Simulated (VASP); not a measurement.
All values below come from PBE GGA, VASP's PBE PAW potentials (set 64) (plane waves; VASP 6.6.1).

Input for VASP

KPOINTS:
```
Automatic mesh
0
Gamma
6 6 2
0 0 0
```

### POSCAR
```
HgBr2
1
    2.5428659511    -3.4882807744     0.0000000000
    2.5428659511     3.4882807744     0.0000000000
    0.0000000000     0.0000000000    13.9874111751
Hg Br
2 4
Direct
  0.6218901241   0.3781098759   0.8328501993
  0.3781098759   0.6218901241   0.3328501993
  0.6437601426   0.3562398574   0.4503799031
  0.3562398574   0.6437601426   0.9503799031
  0.8902903815   0.1097096185   0.7167698976
  0.1097096185   0.8902903815   0.2167698976
```

**INCAR**
```
LEFG  =  T
PREC  =  Accurate
LASPH  =  T
GGA  =  PE
EDIFF  =  1E-7
LWAVE  =  F
LMAXMIX  =  6   # l cut-off of mixed one-centre charges
NEDOS  =  601
NELM  =  100   # most electronic steps
LORBIT  =  11   # lm-projected
ENCUT  =  400   # plane-wave cut-off (eV)
ISMEAR  =  -5   # tetrahedra, Bloechl
SYSTEM  =  HgBr2
ALGO  =  Normal   # blocked Davidson
LCHARG  =  T
ISIF  =  2
LREAL  =  F
```

POTCAR, in this order: Hg Br (PBE.64 set). Program: vasp_std.

Output

### OSZICAR
```
       N       E                     dE             d eps       ncg     rms          rms(c)
DAV:   1     0.349754010101E+03    0.34975E+03   -0.19395E+04  1612   0.115E+03
DAV:   2     0.162354309627E+02   -0.33352E+03   -0.32733E+03  2058   0.278E+02
DAV:   3    -0.107442771031E+02   -0.26980E+02   -0.26868E+02  1857   0.803E+01
DAV:   4    -0.110905787284E+02   -0.34630E+00   -0.34595E+00  1752   0.996E+00
DAV:   5    -0.110959726387E+02   -0.53939E-02   -0.53889E-02  1956   0.117E+00    0.114E+01
DAV:   6    -0.983635579108E+01    0.12596E+01   -0.25045E+00  1837   0.171E+01    0.919E+00
DAV:   7    -0.975651746460E+01    0.79838E-01   -0.11499E+00  1838   0.563E+00    0.424E+00
DAV:   8    -0.974775176972E+01    0.87657E-02   -0.21793E-01  1787   0.421E+00    0.890E-01
DAV:   9    -0.974343913851E+01    0.43126E-02   -0.30296E-02  1815   0.178E+00    0.273E-01
DAV:  10    -0.974356540229E+01   -0.12626E-03   -0.34600E-03  1878   0.371E-01    0.113E-01
DAV:  11    -0.974361012890E+01   -0.44727E-04   -0.25063E-04  1801   0.923E-02    0.537E-02
DAV:  12    -0.974366609066E+01   -0.55962E-04   -0.14473E-04  1780   0.973E-02    0.337E-02
DAV:  13    -0.974366090129E+01    0.51894E-05   -0.37365E-05  1910   0.606E-02    0.135E-02
DAV:  14    -0.974366326876E+01   -0.23675E-05   -0.57217E-06  1850   0.118E-02    0.660E-03
DAV:  15    -0.974366298978E+01    0.27897E-06   -0.39020E-07  1854   0.452E-03    0.287E-03
DAV:  16    -0.974366301181E+01   -0.22032E-07   -0.13082E-07  1170   0.209E-03
   1 F= -.97436630E+01 E0= -.97436630E+01  d E =0.000000E+00
```

OUTCAR:
```
------------------------ aborting loop because EDIFF is reached ----------------------------------------
  FORCE on cell =-STRESS in cart. coord.  units (eV):
  Direction    XX          YY          ZZ          XY          YZ          ZX
  --------------------------------------------------------------------------------------
  Total       -0.0862518      0.0781544     -0.0347679      0.0000000      0.0000000      0.0000000
  in kB       -0.5568993      0.5046172     -0.2244848      0.0000000      0.0000000      0.0000000
  external PRESSURE =      -0.0922556 kB  Pullay stress =       0.0000000 kB
  volume of cell :      248.14
      direct lattice vectors                 reciprocal lattice vectors
     2.542865951 -3.488280774  0.000000000     0.196628532 -0.143337086  0.000000000
     2.542865951  3.488280774  0.000000000     0.196628532  0.143337086  0.000000000
     0.000000000  0.000000000 13.987411175     0.000000000  0.000000000  0.071492858
 POSITION                                       TOTAL-FORCE (eV/Angst)
 -----------------------------------------------------------------------------------
      2.54287     -0.85037     11.64942         0.000000      0.004951      0.012816
      2.54287      0.85037      4.65571         0.000000     -0.004951      0.012816
      2.54287     -1.00295      6.29965         0.000000      0.003609     -0.002989
      2.54287      1.00295     13.29335         0.000000     -0.003609     -0.002989
      2.54287     -2.72288     10.02576         0.000000     -0.016959     -0.009828
      2.54287      2.72288      3.03205         0.000000      0.016959     -0.009828
 -----------------------------------------------------------------------------------
    total drift:                                0.000000      0.000000     -0.000092
  FREE ENERGIE OF THE ION-ELECTRON SYSTEM (eV)
  ---------------------------------------------------
  free  energy   TOTEN  =        -9.7436630118 eV

  energy  without entropy=       -9.7436630118  energy(sigma->0) =       -9.74366301

 total charge

# of ion       s       p       d       tot
------------------------------------------
    1        0.721   0.281   9.392  10.394
    2        0.721   0.281   9.392  10.394
    3        1.618   3.186   0.017   4.821
    4        1.618   3.186   0.017   4.821
    5        1.617   3.188   0.017   4.822
    6        1.617   3.188   0.017   4.822
--------------------------------------------------
tot          7.912  13.311  18.852  40.075

 Electric field gradients after diagonalization (V/A^2)
 (convention: |V_zz| > |V_xx| > |V_yy|)
----------------------------------------------------------------------
 ion       V_xx      V_yy      V_zz     asymmetry (V_yy - V_xx)/ V_zz
----------------------------------------------------------------------
   1     320.454   300.688  -621.142       0.032
   2     320.454   300.688  -621.142       0.032
   3    -255.699  -240.180   495.880       0.031
   4    -255.699  -240.180   495.880       0.031
   5    -250.916  -236.770   487.686       0.029
   6    -250.916  -236.770   487.686       0.029
```
(Selected blocks of OUTCAR.)

The compound is HgBr2 in the sg36 structure. It was relaxed first, which changed the volume by +27 %.
